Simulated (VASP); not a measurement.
Input:

```
CELL_PARAMETERS angstrom
      1.49657    -2.59213     0.02592
      1.49657     2.59213    -0.02592
      0.00000    -0.05851     5.85101
ATOMIC_POSITIONS crystal
  Cd 0.33333 0.66667 0.25000
  Cd 0.66667 0.33333 0.75000
```

Method: PBE GGA, VASP's PBE PAW potentials (set 64) (plane waves; VASP). Settings: 480 eV cut-off, 14×14×6 Γ-centred mesh, first-order Methfessel-Paxton smearing of 0.10 eV, potentials Cd.

Problem. Give the stress tensor in GPa (positive for a compressed cell).

Solution. 
```
0.97  0.00  0.00
0.00  1.08  0.18
0.00  0.18  1.10
```
The pressure is its mean diagonal, 1.05 GPa.

The compound is Cd in the hcp structure. This cell was strained or had an atom moved on purpose.
